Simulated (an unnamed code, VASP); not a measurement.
# HfS2: VASP beside the unnamed code, part 3 of 3

Aim: how closely do two programs agree when they are given the same cell, functional and k mesh? Of the first pair: The structure shown is the end of the unnamed-code relaxation below.

VASP 6.6.1 and the unnamed code.

So far: The structure; the unnamed code: relaxation, PBE with D3(BJ); VASP: single point, PBE with D3(BJ), relaxed cell, pair 1; Differences; Further runs.

### 7. VASP: single point, PBE with D3(BJ), start cell, pair 2

Level of this step: PBE with D3(BJ); plane waves and PAW (Hf_pv, S) (VASP).

The same cell, functional, mesh and smearing now go to VASP, with its own data sets.

INCAR

```
SYSTEM = HfS2
PREC = Accurate
ENCUT = 400
EDIFF = 1E-06
NELM = 120
ISMEAR = 0
SIGMA = 0.02
LREAL = .FALSE.
ALGO = Normal
GGA = PE
IVDW = 12
NBANDS = 70
LASPH = .TRUE.
LORBIT = 11
LWAVE = .FALSE.
LCHARG = .FALSE.
ISIF = 2
LDIPOL = .TRUE.
IDIPOL = 3
DIPOL = 0.5 0.5 0.277
LVHAR = .TRUE.
GGA_COMPAT = .FALSE.
EFERMI = MIDGAP
NELMDL = -8
KPAR = 4
```

POSCAR

```
HfS2
1.0
    3.6299990000      0.0000000000      0.0000000000
   -1.8149990000      3.1436710000      0.0000000000
    0.0000000000      0.0000000000     76.4000500000
Hf S
5 10
Direct
    0.0000000000      0.0000000000      0.1236908745
    0.0000000000      0.0000000000      0.2002615836
    0.0000000000      0.0000000000      0.2768322796
    0.0000000000      0.0000000000      0.3534029755
    0.0000000000      0.0000000000      0.4299736846
    0.3333333333      0.6666666667      0.1426699459
    0.6666666667      0.3333333333      0.1047118032
    0.3333333333      0.6666666667      0.2192406419
    0.6666666667      0.3333333333      0.1812825122
    0.3333333333      0.6666666667      0.2958113509
    0.6666666667      0.3333333333      0.2578532082
    0.3333333333      0.6666666667      0.3723820469
    0.6666666667      0.3333333333      0.3344239172
    0.3333333333      0.6666666667      0.4489527559
    0.6666666667      0.3333333333      0.4109946132
```

KPOINTS

```
Automatic mesh
0
Gamma
9 9 1
0 0 0
```

Potentials, in the order of the species: Hf_pv and S (PBE family, release 64).

Launch:

```sh
mpirun -np 4 vasp_std
```

Numbers of over 12 decimals in the logs are rounded to 6 here.

The log of the run:

```text
[banner, memory and clock lines left out]
running    4 mpi-ranks, on    1 nodes
[...]
LDA part: xc-table for (Slater+PW92), standard interpolation
 [... a notice as in an earlier step ...]

 POSCAR, INCAR and KPOINTS ok, starting setup
[...]
entering main loop
       N       E                     dE             d eps       ncg     rms          rms(c)
DAV:   1     0.709794195346E+03    0.70979E+03   -0.43434E+04  2072   0.101E+03
DAV:   2    -0.330314228695E+02   -0.74283E+03   -0.72296E+03  2234   0.252E+02
DAV:   3    -0.120471490271E+03   -0.87440E+02   -0.86516E+02  1964   0.796E+01
DAV:   4    -0.123481992011E+03   -0.30105E+01   -0.29931E+01  2088   0.170E+01
[...]
DAV:  27    -0.114461901977E+03   -0.15585E-04   -0.20778E-07  1008   0.949E-04    0.553E-04
DAV:  28    -0.114461903425E+03   -0.14479E-05   -0.30654E-08   894   0.394E-04    0.742E-04
DAV:  29    -0.114461904218E+03   -0.79267E-06   -0.63956E-09   840   0.213E-04
   1 F= -.11909158E+03 E0= -.11909158E+03  d E =0.000000E+00
```

OUTCAR, selected parts (step 7):

```text
 Edisp (eV)   -4.62967

  Total      -3.57439    -3.57438    -2.17899    -0.00000     0.00000     0.00000
  in kB      -6.56863    -6.56863    -4.00432    -0.00000     0.00000     0.00000
  external pressure =       -5.71 kB  Pullay stress =        0.00 kB

 POSITION                                       TOTAL-FORCE (eV/Angst)
 -----------------------------------------------------------------------------------
      0.00000      0.00000      9.44999        -0.000000      0.000000      0.035992
      0.00000      0.00000     15.30000        -0.000000     -0.000000      0.002055
      0.00000      0.00000     21.15000        -0.000000      0.000000      0.000000
      0.00000      0.00000     27.00000        -0.000000      0.000000     -0.002055
      0.00000      0.00000     32.85001        -0.000000      0.000000     -0.035992
      0.00000      2.09578     10.89999        -0.000000      0.000000     -0.072748
      1.81500      1.04789      7.99999        -0.000000      0.000000      0.073086
      0.00000      2.09578     16.75000        -0.000000      0.000000     -0.083230
      1.81500      1.04789     13.84999         0.000000      0.000000      0.085884
      0.00000      2.09578     22.60000        -0.000000      0.000000     -0.083720
      1.81500      1.04789     19.70000         0.000000      0.000000      0.083720
      0.00000      2.09578     28.45001        -0.000000      0.000000     -0.085884
      1.81500      1.04789     25.55000         0.000000     -0.000000      0.083230
      0.00000      2.09578     34.30001         0.000000      0.000000     -0.073086
      1.81500      1.04789     31.40001         0.000000      0.000000      0.072748
 -----------------------------------------------------------------------------------
    total drift:                               -0.000000      0.000000      0.000291

  FREE ENERGIE OF THE ION-ELECTRON SYSTEM (eV)
  ---------------------------------------------------
  free  energy   TOTEN  =      -119.0915781448 eV

  energy  without entropy=     -119.0915781448  energy(sigma->0) =     -119.09157814

[... 1 part as in an earlier step ...]

[... 2 further parts left out ...]
[key lines of the parts left out:]
E-fermi :  -2.0708
```

The run ends at a pressure of -0.57 GPa, with forces up to 0.086 eV/Å.

### 8. Differences

What differs besides the data sets and the points named for the pairs above, as far as they apply: the data sets hold 190 valence electrons in the unnamed code (on its PAW soft_1 files) and 110 in VASP; the unnamed code takes its cutoff from its data sets, VASP runs at 400 eV. Total energies have different zeros and are not compared.

Forces on 7 of the 15 atoms, those with the largest forces and the largest differences (eV/Å; atoms numbered as in POSCAR):

```
atom       unnamed x, y, z          VASP x, y, z
  S8  0.000, 0.000, -0.018  0.000, 0.000, -0.083
  S9   0.000, 0.000, 0.021   0.000, 0.000, 0.086
 S10  0.000, 0.000, -0.019  0.000, 0.000, -0.084
 S11   0.000, 0.000, 0.019   0.000, 0.000, 0.084
 S12  0.000, 0.000, -0.021  0.000, 0.000, -0.086
 S13   0.000, 0.000, 0.018   0.000, 0.000, 0.083
 S14  0.000, 0.000, -0.008  0.000, 0.000, -0.073
```

The forces differ by 31 meV/Å r.m.s., where the r.m.s. force is 0.011 eV/Å in the unnamed code and 0.038 eV/Å in VASP: the atoms lie near their places of rest in the unnamed code, so a percentage would say little (all taken over all components). Where the cell holds vacuum, a pressure given here is an average over it and none of the material.

### 9. The unnamed code: relaxation, PBE with D3(BJ)

This run makes the geometry at which the two programs are then compared.

The structure compared here is the end of the unnamed-code relaxation.

This is the run of step 6 again, met here at its other cell.

### 10. VASP: single point, PBE with D3(BJ), relaxed cell, pair 3

The same cell, functional, mesh and smearing now go to VASP, with its own data sets.

INCAR is that of step 7.

POSCAR

```
HfS2
1.0
    3.6086892142      0.0000000000      0.0000000000
   -1.8043446071      3.1252165339      0.0000000000
    0.0000000000      0.0000000000     76.4000500000
Hf S
5 10
Direct
    0.0000000000      0.0000000000      0.1256945768
    0.0000000000      0.0000000000      0.2013307258
    0.0000000000      0.0000000000      0.2768322796
    0.0000000000      0.0000000000      0.3523338334
    0.0000000000      0.0000000000      0.4279699824
    0.3333333333      0.6666666667      0.1447521498
    0.6666666667      0.3333333333      0.1065938459
    0.3333333333      0.6666666667      0.2203778681
    0.6666666667      0.3333333333      0.1822819025
    0.3333333333      0.6666666667      0.2958789646
    0.6666666667      0.3333333333      0.2577855946
    0.3333333333      0.6666666667      0.3713826567
    0.6666666667      0.3333333333      0.3332866911
    0.3333333333      0.6666666667      0.4470707132
    0.6666666667      0.3333333333      0.4089124094
```

KPOINTS is that of step 7.

Launch:

```sh
mpirun -np 4 vasp_std
```

The log of the run:

```text
[... set-up lines as in an earlier step ...]
 entering main loop
       N       E                     dE             d eps       ncg     rms          rms(c)
DAV:   1     0.713095952738E+03    0.71310E+03   -0.43433E+04  2064   0.101E+03
DAV:   2    -0.323134112717E+02   -0.74541E+03   -0.72548E+03  2188   0.254E+02
DAV:   3    -0.120233732256E+03   -0.87920E+02   -0.86872E+02  2004   0.797E+01
DAV:   4    -0.123182031156E+03   -0.29483E+01   -0.29298E+01  2098   0.167E+01
[...]
DAV:  26    -0.114372159289E+03   -0.98482E-05   -0.59888E-08   894   0.634E-04    0.867E-04
DAV:  27    -0.114372173841E+03   -0.14552E-04   -0.27242E-07  1072   0.878E-04    0.832E-04
DAV:  28    -0.114372174840E+03   -0.99847E-06   -0.25064E-08   900   0.379E-04
   1 F= -.11912035E+03 E0= -.11912035E+03  d E =0.000000E+00
```

OUTCAR, selected parts (step 10):

```text
 Edisp (eV)   -4.74818

  Total      -1.27189    -1.27189    -1.05006    -0.00000     0.00000    -0.00000
  in kB      -2.36503    -2.36503    -1.95255    -0.00000     0.00000    -0.00000
  external pressure =       -2.23 kB  Pullay stress =        0.00 kB

 POSITION                                       TOTAL-FORCE (eV/Angst)
 -----------------------------------------------------------------------------------
      0.00000      0.00000      9.60307         0.000000      0.000000     -0.000831
      0.00000      0.00000     15.38168         0.000000      0.000000      0.000024
      0.00000      0.00000     21.15000         0.000000      0.000000      0.000000
      0.00000      0.00000     26.91832         0.000000      0.000000     -0.000024
      0.00000      0.00000     32.69693         0.000000      0.000000      0.000831
     -0.00000      2.08348     11.05907         0.000000     -0.000000     -0.065044
      1.80434      1.04174      8.14378         0.000000     -0.000000      0.065086
     -0.00000      2.08348     16.83688        -0.000000     -0.000000     -0.065254
      1.80434      1.04174     13.92635        -0.000000      0.000000      0.065303
     -0.00000      2.08348     22.60517         0.000000     -0.000000     -0.065359
      1.80434      1.04174     19.69483        -0.000000     -0.000000      0.065359
     -0.00000      2.08348     28.37365         0.000000     -0.000000     -0.065303
      1.80434      1.04174     25.46312         0.000000      0.000000      0.065254
     -0.00000      2.08348     34.15622        -0.000000      0.000000     -0.065086
      1.80434      1.04174     31.24093        -0.000000      0.000000      0.065044
 -----------------------------------------------------------------------------------
    total drift:                               -0.000000      0.000000      0.000549

  FREE ENERGIE OF THE ION-ELECTRON SYSTEM (eV)
  ---------------------------------------------------
  free  energy   TOTEN  =      -119.1203540691 eV

  energy  without entropy=     -119.1203540691  energy(sigma->0) =     -119.12035407

[... 1 part as in an earlier step ...]

[... 2 further parts left out ...]
[key lines of the parts left out:]
E-fermi :  -2.0304
```

The run ends at a pressure of -0.22 GPa, with forces up to 0.065 eV/Å.

### 11. Comparison

What differs besides the data sets and the points named for the pairs above, as far as they apply: the data sets hold 190 valence electrons in the unnamed code (on its PAW soft_1 files) and 110 in VASP. Total energies have different zeros and are not compared.

Both answers:

```
              quantity  unnamed  VASP  difference
gap on the k mesh (eV)   1.042  1.062      -0.020
```

Forces on 7 of the 15 atoms, those with the largest forces and the largest differences (eV/Å; atoms numbered as in POSCAR):

```
atom      unnamed x, y, z          VASP x, y, z
  S8  0.000, 0.000, 0.000  0.000, 0.000, -0.065
  S9  0.000, 0.000, 0.000   0.000, 0.000, 0.065
 S10  0.000, 0.000, 0.000  0.000, 0.000, -0.065
 S11  0.000, 0.000, 0.000   0.000, 0.000, 0.065
 S12  0.000, 0.000, 0.000  0.000, 0.000, -0.065
 S13  0.000, 0.000, 0.000   0.000, 0.000, 0.065
 S14  0.000, 0.000, 0.000  0.000, 0.000, -0.065
```

The forces differ by 31 meV/Å r.m.s., where the r.m.s. force is 0.000 eV/Å in the unnamed code and 0.031 eV/Å in VASP: the atoms lie near their places of rest in the unnamed code, so a percentage would say little (all taken over all components). A gap on the mesh is an upper bound, since the band edges may lie between its points; neither run holds spin-orbit coupling, which can move the band edges of a compound of Hf. Where the cell holds vacuum, a pressure given here is an average over it and none of the material.

### 12. Results

```
r.m.s. force difference (single point, PBE with D3(BJ), relaxed cell, pair 1) : 31 meV/Å
r.m.s. force difference (single point, PBE with D3(BJ), start cell, pair 2)   : 31 meV/Å
r.m.s. force difference (single point, PBE with D3(BJ), relaxed cell, pair 3) : 31 meV/Å
```

**Reading.** The r.m.s. force difference is 31 meV/Å (single point, PBE with D3(BJ), relaxed cell, pair 1), beyond the 12 meV/Å picked in this series as the mark of a large difference. The data sets hold unlike numbers of valence electrons (190 in the unnamed code and 110 in VASP), so part of the differences may come from the potentials. For single point, PBE with D3(BJ), relaxed cell, pair 1, no further run moves any of the tabulated differences by more than a quarter of its size. What causes the difference of the single point, PBE with D3(BJ), start cell, pair 2 pair stays open here. What causes the difference of the single point, PBE with D3(BJ), relaxed cell, pair 3 pair stays open here. How closely two codes agree says nothing of how well the functional describes the real material.

[Lines on the potential files, build, host, timing and source positions are cut from VASP's logs without a mark.]

[Logs are printed without paths, hosts, clocks, repeated set-up lines and the standing remarks that a program may print on its own settings, such as how far it seeks lower states.]

[Hosts, paths, dates, database ids (printed as entryN), source tags and the programs' standing remarks are cut or masked in the printed files.]

[VASP runs that did not converge can be left out without a line of their own.]
